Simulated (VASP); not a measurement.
Method: LDA (Ceperley-Alder, Perdew-Zunger), VASP's LDA PAW potentials (set 64) (plane waves; VASP).

VASP ran on this input.

File POSCAR:
```
Mg2Sn
3.3801550
  0.0000000000   1.0000000000   1.0000000000
  1.0000000000   0.0000000000   1.0000000000
  1.0000000000   1.0000000000   0.0000000000
Mg Sn
2 1
Cartesian
  0.5033720000   0.4968990000   0.4985050000
  1.5027200000   1.4979480000   1.5004300000
 -0.0060920000   0.0051520000   0.0010640000
```

KPOINTS:
```
Automatic mesh
0
Gamma
6 6 6
0 0 0
```

INCAR:
```
ALGO  =  Normal
EDIFF  =  1E-6
ENCUT  =  300
ISIF  =  2
ISMEAR  =  -1
LASPH  =  .TRUE.
LCHARG  =  .FALSE.
LMAXMIX  =  4
LREAL  =  .FALSE.
LWAVE  =  .FALSE.
NELM  =  100
PREC  =  Accurate
SIGMA  =  0.05
SYSTEM  =  Mg2Sn
```

POTCAR, in this order: Mg Sn_d (LDA.64 set). Program: vasp_std.

Output

**OSZICAR**
```
       N       E                     dE             d eps       ncg     rms          rms(c)
DAV:   1     0.734158318534E+02    0.73416E+02   -0.65359E+03  2933   0.999E+02
DAV:   2    -0.383118063136E+01   -0.77247E+02   -0.75658E+02  3042   0.248E+02
DAV:   3    -0.915356909068E+01   -0.53224E+01   -0.52393E+01  3707   0.719E+01
DAV:   4    -0.926780060886E+01   -0.11423E+00   -0.11421E+00  3510   0.115E+01
DAV:   5    -0.927146065696E+01   -0.36600E-02   -0.36600E-02  3941   0.178E+00    0.335E+00
DAV:   6    -0.896517254712E+01    0.30629E+00   -0.34416E-01  3452   0.264E+00    0.181E+00
DAV:   7    -0.888432230273E+01    0.80850E-01   -0.23020E-01  3422   0.298E+00    0.467E-01
DAV:   8    -0.888294398727E+01    0.13783E-02   -0.15418E-02  3532   0.165E+00    0.169E-01
DAV:   9    -0.888281510268E+01    0.12888E-03   -0.11437E-03  3657   0.478E-01    0.340E-02
DAV:  10    -0.888278582434E+01    0.29278E-04   -0.11985E-04  3411   0.648E-02    0.132E-02
DAV:  11    -0.888278806263E+01   -0.22383E-05   -0.18591E-05  3525   0.464E-02    0.869E-03
DAV:  12    -0.888278735710E+01    0.70553E-06   -0.13274E-06  2042   0.151E-02
   1 F= -.88827874E+01 E0= -.88817533E+01  d E =-.206814E-02
```

File OUTCAR:
```
------------------------ aborting loop because EDIFF is reached ----------------------------------------
  FORCE on cell =-STRESS in cart. coord.  units (eV):
  Direction    XX          YY          ZZ          XY          YZ          ZX
  --------------------------------------------------------------------------------------
  Total       -1.0724765     -1.0712205     -1.0688042     -0.0000268     -0.0020500      0.0043075
  in kB      -22.2463366    -22.2202844    -22.1701628     -0.0005567     -0.0425226      0.0893502
  external PRESSURE =     -22.2122613 kB  Pullay stress =       0.0000000 kB
  volume of cell :       77.24
      direct lattice vectors                 reciprocal lattice vectors
     0.000000000  3.380155000  3.380155000    -0.147922211  0.147922211  0.147922211
     3.380155000  0.000000000  3.380155000     0.147922211 -0.147922211  0.147922211
     3.380155000  3.380155000  0.000000000     0.147922211  0.147922211 -0.147922211
  FREE ENERGIE OF THE ION-ELECTRON SYSTEM (eV)
  ---------------------------------------------------
  free  energy   TOTEN  =        -8.8827873571 eV

  energy  without entropy=       -8.8807192160  energy(sigma->0) =       -8.88175329
```
(Selected blocks of OUTCAR.)

At this cut-off the stress carries a Pulay error, which pulls relaxed volumes low.

The structure comes from a computed database's Mg2Sn entry; how it stands against other phases isn't given here. The cell was not relaxed at this level, atoms are displaced from their ideal sites.
